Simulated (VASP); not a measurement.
Write the native input for VASP 6.6.1 that does the following.

```
Task                   : single point
Functional             : PBE
Dispersion             : D3(BJ)
Potentials or basis    : VASP PAW PBE potentials, release 64 (Ni, S, Te)
Cutoff                 : 520 eV
k mesh                 : 15 × 15 × 1
Occupations            : gaussian, width 0.1 eV
Spin                   : no spin polarisation
Dipole correction      : yes
Further INCAR settings : ALGO = Fast; EDIFF = 1e-07; NBANDS = 18
```

The structure of NiTeS lies in POSCAR:

```
NiTeS
1.0
    3.4687174995      0.0000000000      0.0000000000
   -1.7343587497      3.0039974731      0.0000000000
    0.0000000000      0.0000000000     32.0000000000
Ni S Te
1 1 1
Direct
    0.0000000000      0.0000000000      0.5065522329
    0.3333333333      0.6666666667      0.5390354875
    0.3333333333      0.6666666667      0.4544122797
```

The cell was built by a generator and needn't be a form met in nature.

One way to write it, as run:

INCAR

```
SYSTEM = NiTeS
  ALGO = Fast
  DIPOL = 0.5 0.5 0.500
  EDIFF = 1E-7
  ENCUT = 520
  GGA = PE
  IDIPOL = 3
  ISIF = 2
  ISMEAR = 0
  IVDW = 12
  LASPH = .TRUE.
  LCHARG = .FALSE.
  LDIPOL = .TRUE.
  LREAL = .FALSE.
  LWAVE = .FALSE.
  NBANDS = 18
  NELM = 100
  PREC = Accurate
  SIGMA = 0.1
```

KPOINTS

```
k-points
0
G
  15 15 1
  0 0 0
```

Potentials or basis: VASP PAW PBE potentials, release 64 (Ni, S, Te).

Run with:

```console
$ cat potpaw_PBE.64/Ni/POTCAR potpaw_PBE.64/S/POTCAR potpaw_PBE.64/Te/POTCAR > POTCAR
$ mpirun -np 1 vasp_std > vasp.out
```

Results of the run:

- Largest force: 0.012 eV/Å
- Band gap on the k mesh: none (metal or under the smearing width)
- Dispersion energy per atom: -0.286 eV

Caveat: the run has no spin polarisation.

Run time: 7.3 min on 1 thread of AMD EPYC 7R43 64-Core Processor (Zen 3) (shared host), peak memory 0.53 GiB.
